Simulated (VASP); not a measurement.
Method: LDA (Ceperley-Alder, Perdew-Zunger) with spin-orbit coupling, VASP's LDA PAW potentials (set 64) (plane waves; VASP).

The input files of a VASP run:

KPOINTS:
```
Automatic mesh
0
Gamma
12 12 12
0 0 0
```

**KPOINTS_OPT**
```
k-points along high-symmetry lines
5
Line-mode
Reciprocal
  0.000000   0.000000   0.000000 ! GAMMA
  0.000000   0.000000   0.500000 ! X

  0.000000   0.000000   0.500000 ! X
  0.250000   0.250000   0.250000 ! P

  0.250000   0.250000   0.250000 ! P
  0.000000   0.500000   0.000000 ! N

  0.000000   0.500000   0.000000 ! N
  0.000000   0.000000   0.000000 ! GAMMA

  0.000000   0.000000   0.000000 ! GAMMA
  0.500000   0.500000  -0.500000 ! M

  0.500000   0.500000  -0.500000 ! M
  0.291123   0.708877  -0.291123 ! S

 -0.291123   0.291123   0.291123 ! S_0
  0.000000   0.000000   0.000000 ! GAMMA

  0.000000   0.000000   0.500000 ! X
 -0.082245   0.082245   0.500000 ! R

  0.500000   0.500000  -0.082245 ! G
  0.500000   0.500000  -0.500000 ! M
```

### POSCAR
```
Ge2Mo
1
   -1.6379197479     1.6379197479     4.0668377698
    1.6379197479    -1.6379197479     4.0668377698
    1.6379197479     1.6379197479    -4.0668377698
Ge Mo
2 1
Direct
  0.6620745509   0.6620745509   0.0000000000
  0.3379254491   0.3379254491   0.0000000000
  0.0000000000   0.0000000000   0.0000000000
```

INCAR:
```
# general
SYSTEM      =  Ge2Mo
PREC        =  Accurate
ENCUT       =  400   # plane-wave cut-off (eV)
LREAL       =  .FALSE.   # projection in real space or not
LASPH       =  .TRUE.   # aspherical one-centre terms

# electronic loop
EDIFF       =  1E-6   # SCF stop (eV)
NELM        =  100   # most electronic steps
ALGO        =  Normal   # blocked Davidson
LMAXMIX     =  4

# smearing
ISMEAR      =  0   # Gaussian
SIGMA       =  0.05

# functional
GGA_COMPAT  =  .FALSE.

# spin
MAGMOM      =  0 0 0 0 0 0 0 0 0
LSORBIT     =  .TRUE.

# output
LWAVE       =  .FALSE.
LCHARG      =  .FALSE.
```

POTCAR, in this order: Ge_d Mo_sv (LDA.64 set). Program: vasp_ncl.

The resulting files:

OSZICAR:
```
       N       E                     dE             d eps       ncg     rms          rms(c)
DAV:   1     0.482951788934E+03    0.48295E+03   -0.16828E+04 21120   0.394E+03
DAV:   2     0.597334298473E+02   -0.42322E+03   -0.41146E+03 16452   0.915E+02
DAV:   3    -0.187529895474E+02   -0.78486E+02   -0.76574E+02 17118   0.248E+02
DAV:   4    -0.240639989155E+02   -0.53110E+01   -0.51863E+01 19670   0.692E+01
DAV:   5    -0.241996167992E+02   -0.13562E+00   -0.13490E+00 18778   0.118E+01    0.175E+01
DAV:   6    -0.235363897970E+02    0.66323E+00   -0.44348E+00 18306   0.123E+01    0.337E+00
DAV:   7    -0.233941857547E+02    0.14220E+00   -0.73437E-01 19914   0.802E+00    0.376E+00
DAV:   8    -0.233550114355E+02    0.39174E-01   -0.13543E-01 18202   0.278E+00    0.474E-01
DAV:   9    -0.233538527718E+02    0.11587E-02   -0.12706E-02 20626   0.129E+00    0.263E-01
DAV:  10    -0.233534005152E+02    0.45226E-03   -0.89304E-04 20018   0.419E-01    0.109E-01
DAV:  11    -0.233533473827E+02    0.53133E-04   -0.47125E-04 20630   0.175E-01    0.431E-02
DAV:  12    -0.233533421139E+02    0.52687E-05   -0.47996E-05 20040   0.538E-02    0.133E-02
DAV:  13    -0.233533416589E+02    0.45501E-06   -0.34027E-06 16232   0.237E-02
   1 F= -.23353342E+02 E0= -.23352889E+02  d E =-.905189E-03  mag=     0.0000    -0.0000    -0.0000
       N       E                     dE             ncg
```

File OUTCAR:
```
------------------------ aborting loop because EDIFF is reached ----------------------------------------
  FORCE on cell =-STRESS in cart. coord.  units (eV):
  Direction    XX          YY          ZZ          XY          YZ          ZX
  --------------------------------------------------------------------------------------
  Total        0.0447902      0.0447902      0.0028148      0.0000000     -0.0000000      0.0000000
  in kB        1.6443404      1.6443404      0.1033382      0.0000000     -0.0000000      0.0000000
  external PRESSURE =       1.1306730 kB  Pullay stress =       0.0000000 kB
  volume of cell :       43.64
      direct lattice vectors                 reciprocal lattice vectors
    -1.637919748  1.637919748  4.066837770     0.000000000  0.305265261  0.122945647
     1.637919748 -1.637919748  4.066837770     0.305265261  0.000000000  0.122945647
     1.637919748  1.637919748 -4.066837770     0.305265261  0.305265261  0.000000000
 POSITION                                       TOTAL-FORCE (eV/Angst)
 -----------------------------------------------------------------------------------
      0.00000      0.00000      5.38510         0.000000      0.000000      0.015313
      0.00000      0.00000      2.74858        -0.000000     -0.000000     -0.015313
      0.00000      0.00000      0.00000         0.000000      0.000000     -0.000000
 -----------------------------------------------------------------------------------
    total drift:                                0.000000     -0.000000      0.000000
  FREE ENERGIE OF THE ION-ELECTRON SYSTEM (eV)
  ---------------------------------------------------
  free  energy   TOTEN  =       -23.3533416589 eV

  energy  without entropy=      -23.3524364697  energy(sigma->0) =      -23.35288906

 Ion:    1  E_soc:     -0.0195707

 Ion:    2  E_soc:     -0.0195707

 Ion:    3  E_soc:     -0.2088400
```
(Selected blocks of OUTCAR.)

The structure comes from a computed database's Ge2Mo entry (I4/mmm); how it stands against other phases isn't given here. It was relaxed first.
